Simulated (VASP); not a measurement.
Energy against volume of NbC (rock salt). The numbers are results of LDA (Ceperley-Alder, Perdew-Zunger), VASP's LDA PAW potentials (set 64) (plane waves; VASP 6.6.1), not measurements. Run with 520 eV cut-off, 14×14×14 Γ-centred mesh, first-order Methfessel-Paxton smearing of 0.10 eV, potentials Nb_sv C.

```tsv
V (Å³/atom)	E (eV/atom)
10.196	-11.27604
10.521	-11.31081
10.847	-11.32182
11.172	-11.31250
```

Problem. Fit these four points and predict the energy of the run at 11.498 Å³/atom.

Solution. A cubic in V^(−2/3), the third-order Birch-Murnaghan form, passes through the four points with V0 = 10.85 Å³/atom and B0 = 332 GPa, and gives -11.2858 eV/atom there. The run gave -11.2858 eV/atom, +0.0 meV/atom from the fit; all five points give B0 = 332 GPa.

The compound is NbC in the rock salt structure. It was relaxed first.
